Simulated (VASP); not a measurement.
Level of theory: PBE GGA, VASP's PBE PAW potentials (set 64) (plane waves; VASP 6.6.1).

Input for VASP

### POSCAR
```
SnO2(110) slab
1
    3.2414284937     0.0000000000     0.0000000000
    0.0000000000     6.8330202601     0.0000000000
    0.0000000000     0.0000000000    32.3726629599
O Sn
20 10
Direct
  0.0000000000   0.5000000000   0.2464817600
  0.0000000000   0.0000000000   0.3548008634
  0.5000000000   0.8149158326   0.2836580440
  0.5000000000   0.1850841674   0.2836580440
  0.0000000000   0.5000000000   0.3287065428
  0.0000000000   0.5000000000   0.4586774400
  0.5000000000   0.3041781745   0.3946387003
  0.5000000000   0.6958218255   0.3946387003
  0.0000000000   0.0000000000   0.4359412700
  0.0000000000   0.0000000000   0.5640587300
  0.5000000000   0.8072399806   0.5000000000
  0.5000000000   0.1927600194   0.5000000000
  0.0000000000   0.5000000000   0.5413225600
  0.0000000000   0.5000000000   0.6712934572
  0.5000000000   0.3041781745   0.6053612997
  0.5000000000   0.6958218255   0.6053612997
  0.0000000000   0.0000000000   0.6451991366
  0.5000000000   0.8149158326   0.7163419560
  0.5000000000   0.1850841674   0.7163419560
  1.0000000000   0.5000000000   0.7535182400
  1.0000000000   0.0000000000   0.2924224340
  0.5000000000   0.5000000000   0.2832380634
  0.0000000000   0.5000000000   0.3928227474
  0.5000000000   0.0000000000   0.3963806003
  0.0000000000   0.0000000000   0.5000000000
  0.5000000000   0.5000000000   0.5000000000
  0.0000000000   0.5000000000   0.6071772526
  0.5000000000   0.0000000000   0.6036193997
  0.0000000000   0.0000000000   0.7075775660
  0.5000000000   0.5000000000   0.7167619366
```

INCAR:
```
LREAL  =  Auto   # projection in real space or not
LVHAR  =  .TRUE.
ISMEAR  =  0   # Gaussian
GGA  =  PE
EDIFF  =  1E-6   # SCF stop (eV)
LCHARG  =  .FALSE.
LWAVE  =  .FALSE.
LASPH  =  .TRUE.
NELMIN  =  4
IDIPOL  =  3
LORBIT  =  11   # lm-projected
ENCUT  =  450   # plane-wave cut-off (eV)
NELM  =  100   # most electronic steps
PREC  =  Normal
DIPOL  =  0.5 0.5 0.5
LDIPOL  =  .TRUE.
LMAXMIX  =  4   # l cut-off of mixed one-centre charges
SYSTEM  =  SnO2(110) slab
SIGMA  =  0.05
ALGO  =  Normal   # blocked Davidson
```

File KPOINTS:
```
K-points
0
Gamma
  6 3 1
0 0 0
```

POTCAR, in this order: O Sn_d (PBE.64 set). Program: vasp_std. Read from the step before: WAVECAR.

The run wrote:

### OUTCAR
```
 ion  position               nearest neighbor table
   1  0.000  0.500  0.246-  22 2.01  22 2.01
   2  0.000  0.000  0.355-  21 2.02  24 2.11  24 2.11
   3  0.500  0.815  0.284-  21 2.08  21 2.08  22 2.15
   4  0.500  0.185  0.284-  21 2.08  21 2.08  22 2.15
   5  0.000  0.500  0.329-  23 2.08  22 2.19  22 2.19
   6  0.000  0.500  0.459-  26 2.10  26 2.10  23 2.13
   7  0.500  0.304  0.395-  24 2.08  23 2.10  23 2.10
   8  0.500  0.696  0.395-  24 2.08  23 2.10  23 2.10
   9  0.000  0.000  0.436-  24 2.07  24 2.07  25 2.07
  10  0.000  0.000  0.564-  28 2.07  28 2.07  25 2.07
  11  0.500  0.807  0.500-  25 2.09  25 2.09  26 2.10
  12  0.500  0.193  0.500-  25 2.09  25 2.09  26 2.10
  13  0.000  0.500  0.541-  26 2.10  26 2.10  27 2.13
  14  0.000  0.500  0.671-  27 2.08  30 2.19  30 2.19
  15  0.500  0.304  0.605-  28 2.08  27 2.10  27 2.10
  16  0.500  0.696  0.605-  28 2.08  27 2.10  27 2.10
  17  0.000  0.000  0.645-  29 2.02  28 2.11  28 2.11
  18  0.500  0.815  0.716-  29 2.08  29 2.08  30 2.15
  19  0.500  0.185  0.716-  29 2.08  29 2.08  30 2.15
  20  0.000  0.500  0.754-  30 2.01  30 2.01
  21  0.000  0.000  0.292-   2 2.02   3 2.08   4 2.08   3 2.08   4 2.08  24 3.74  24 3.74
  22  0.500  0.500  0.283-   1 2.01   1 2.01   4 2.15   3 2.15   5 2.19   5 2.19
  23  0.000  0.500  0.393-   5 2.08   7 2.10   8 2.10   7 2.10   8 2.10   6 2.13
  24  0.500  0.000  0.396-   9 2.07   9 2.07   7 2.08   8 2.08   2 2.11   2 2.11  25 3.73  25 3.73
                            21 3.74  21 3.74
  25  0.000  0.000  0.500-   9 2.07  10 2.07  11 2.09  12 2.09  11 2.09  12 2.09  24 3.73  28 3.73
                            24 3.73  28 3.73
  26  0.500  0.500  0.500-  11 2.10  12 2.10   6 2.10  13 2.10   6 2.10  13 2.10
  27  0.000  0.500  0.607-  14 2.08  15 2.10  16 2.10  15 2.10  16 2.10  13 2.13
  28  0.500  0.000  0.604-  10 2.07  10 2.07  16 2.08  15 2.08  17 2.11  17 2.11  25 3.73  25 3.73
                            29 3.74  29 3.74
  29  0.000  0.000  0.708-  17 2.02  18 2.08  19 2.08  18 2.08  19 2.08  28 3.74  28 3.74
  30  0.500  0.500  0.717-  20 2.01  20 2.01  18 2.15  19 2.15  14 2.19  14 2.19
  LATTYP: Found a simple orthorhombic cell.
 ALAT       =     3.2414284937
 B/A-ratio  =     2.1080274556
 C/A-ratio  =     9.9871593721
 Subroutine PRICEL returns:
 Original cell was already a primitive cell.
 Subroutine GETGRP returns: Found  8 space group operations
The static configuration has the point symmetry D_2h.
The dynamic configuration has the point symmetry D_2h.
 Subroutine INISYM returns: Found  8 space group operations
 Subroutine IBZKPT returns following result:
 Found      8 irreducible k-points:

 Following reciprocal coordinates:
            Coordinates               Weight
  0.000000  0.000000  0.000000      1.000000
  0.166667  0.000000  0.000000      2.000000
  0.333333  0.000000  0.000000      2.000000
  0.500000  0.000000  0.000000      1.000000
  0.000000  0.333333  0.000000      2.000000
  0.166667  0.333333  0.000000      4.000000
  0.333333  0.333333  0.000000      4.000000
  0.500000  0.333333  0.000000      2.000000
   k-points           NKPTS =      8   k-points in BZ     NKDIM =      8   number of bands    NBANDS=    156
   number of dos      NEDOS =    301   number of ions     NIONS =     30
   total plane-waves  NPLWV = 108864
   dimension x,y,z NGX =    18 NGY =   36 NGZ =  168
   dimension x,y,z NGXF=    36 NGYF=   72 NGZF=  336
   ions per type =              20  10
   PREC   = normal    normal or accurate (medium, high low for compatibility)
   ISTART =      1    job   : 0-new  1-cont  2-samecut
   ICHARG =      0    charge: 1-file 2-atom 10-const
   ISPIN  =      1    spin polarized calculation?
   LNONCOLLINEAR =      F non collinear calculations
   LSORBIT =      F    spin-orbit coupling
   INIWAV =      1    electr: 0-lowe 1-rand  2-diag
   ENCUT  =  450.0 eV  33.07 Ry    5.75 a.u.   5.61 11.82 55.99*2*pi/ulx,y,z
   NELM   =    100;   NELMIN=  4; NELMDL=  0     # of ELM steps
   EDIFF  = 0.1E-05   stopping-criterion for ELM
   LREAL  =      T    real-space projection
   NLSPLINE    = F    spline interpolate recip. space projectors
...
```

**OSZICAR**
```
       N       E                     dE             d eps       ncg     rms          rms(c)
DAV:   1    -0.183896360427E+03   -0.18390E+03   -0.30984E-05  3668   0.407E-02    0.576E-03
DAV:   2    -0.183896361584E+03   -0.11566E-05   -0.35443E-05  3064   0.351E-02    0.584E-03
DAV:   3    -0.183896361357E+03    0.22721E-06   -0.34433E-06  2520   0.763E-03    0.398E-03
DAV:   4    -0.183896361465E+03   -0.10792E-06   -0.53968E-07  1484   0.389E-03
   1 F= -.18389636E+03 E0= -.18389636E+03  d E =-.544366E-14
```

### OUTCAR
```
------------------------ aborting loop because EDIFF is reached ----------------------------------------
  FORCE on cell =-STRESS in cart. coord.  units (eV):
  Direction    XX          YY          ZZ          XY          YZ          ZX
  --------------------------------------------------------------------------------------
  Total       -8.8905398      0.6507390     -2.4078052     -0.0000000      0.0000000      0.0000000
  in kB      -19.8660321      1.4540850     -5.3802736     -0.0000000      0.0000000      0.0000000
  external PRESSURE =      -7.9307402 kB  Pullay stress =       0.0000000 kB
  volume of cell :      717.01
      direct lattice vectors                 reciprocal lattice vectors
     3.241428494  0.000000000  0.000000000     0.308505957  0.000000000  0.000000000
     0.000000000  6.833020260  0.000000000     0.000000000  0.146348168  0.000000000
     0.000000000  0.000000000 32.372662960     0.000000000  0.000000000  0.030890261
 POSITION                                       TOTAL-FORCE (eV/Angst)
 -----------------------------------------------------------------------------------
      0.00000      3.41651      7.97927         0.000000      0.000000      0.004564
      0.00000      0.00000     11.48585         0.000000      0.000000     -0.013332
      1.62071      5.56834      9.18277         0.000000     -0.002235     -0.006352
      1.62071      1.26468      9.18277         0.000000      0.002235     -0.006352
      0.00000      3.41651     10.64111         0.000000      0.000000     -0.003248
      0.00000      3.41651     14.84861         0.000000      0.000000      0.018006
      1.62071      2.07846     12.77551        -0.000000      0.009911     -0.011363
      1.62071      4.75456     12.77551         0.000000     -0.009911     -0.011363
      0.00000      0.00000     14.11258         0.000000      0.000000      0.002639
      0.00000      0.00000     18.26008         0.000000      0.000000     -0.002639
      1.62071      5.51589     16.18633         0.000000      0.007323     -0.000000
      1.62071      1.31713     16.18633         0.000000     -0.007323     -0.000000
      0.00000      3.41651     17.52405         0.000000      0.000000     -0.018006
      0.00000      3.41651     21.73156        -0.000000      0.000000      0.003248
      1.62071      2.07846     19.59716         0.000000      0.009911      0.011363
      1.62071      4.75456     19.59716         0.000000     -0.009911      0.011363
      0.00000      0.00000     20.88681         0.000000      0.000000      0.013332
      1.62071      5.56834     23.18990        -0.000000     -0.002235      0.006352
      1.62071      1.26468     23.18990        -0.000000      0.002235      0.006352
      0.00000      3.41651     24.39339        -0.000000      0.000000     -0.004564
      0.00000      0.00000      9.46649        -0.000000      0.000000     -0.016158
      1.62071      3.41651      9.16917         0.000000      0.000000     -0.006974
      0.00000      3.41651     12.71672        -0.000000      0.000000     -0.005544
      1.62071      0.00000     12.83190         0.000000      0.000000     -0.013782
      0.00000      0.00000     16.18633         0.000000      0.000000     -0.000000
      1.62071      3.41651     16.18633         0.000000      0.000000     -0.000000
      0.00000      3.41651     19.65594         0.000000      0.000000      0.005544
      1.62071      0.00000     19.54077         0.000000      0.000000      0.013782
      0.00000      0.00000     22.90617         0.000000      0.000000      0.016158
      1.62071      3.41651     23.20349         0.000000     -0.000000      0.006974
 -----------------------------------------------------------------------------------
    total drift:                                0.000000      0.000000      0.000000
  FREE ENERGIE OF THE ION-ELECTRON SYSTEM (eV)
  ---------------------------------------------------
  free  energy   TOTEN  =      -183.8963614648 eV

  energy  without entropy=     -183.8963614648  energy(sigma->0) =     -183.89636146

 total charge

# of ion       s       p       d       tot
------------------------------------------
    1        1.587   3.400   0.000   4.987
    2        1.570   3.497   0.000   5.068
    3        1.581   3.446   0.000   5.027
    4        1.581   3.446   0.000   5.027
    5        1.575   3.435   0.000   5.011
    6        1.571   3.467   0.000   5.037
    7        1.570   3.481   0.000   5.051
    8        1.570   3.481   0.000   5.051
    9        1.571   3.502   0.000   5.073
   10        1.571   3.502   0.000   5.073
   11        1.571   3.484   0.000   5.054
   12        1.571   3.484   0.000   5.054
   13        1.571   3.467   0.000   5.037
   14        1.575   3.435   0.000   5.011
   15        1.570   3.481   0.000   5.051
   16        1.570   3.481   0.000   5.051
   17        1.570   3.497   0.000   5.068
   18        1.581   3.446   0.000   5.027
   19        1.581   3.446   0.000   5.027
   20        1.587   3.400   0.000   4.987
   21        0.930   1.023  10.279  12.232
   22        0.916   1.015  10.298  12.229
   23        0.887   1.006  10.312  12.205
   24        0.880   1.037  10.338  12.256
   25        0.881   1.040  10.340  12.260
   26        0.882   1.010  10.315  12.208
   27        0.887   1.006  10.312  12.205
   28        0.880   1.037  10.338  12.256
   29        0.930   1.023  10.279  12.232
   30        0.916   1.015  10.298  12.229
--------------------------------------------------
tot         40.483  79.490 103.109 223.083
```
(Selected blocks of OUTCAR.)

At this cut-off the stress carries a Pulay error, which pulls relaxed volumes low.

The cell is a thin slab with vacuum, built from SnO2 (rutile): (110) face.
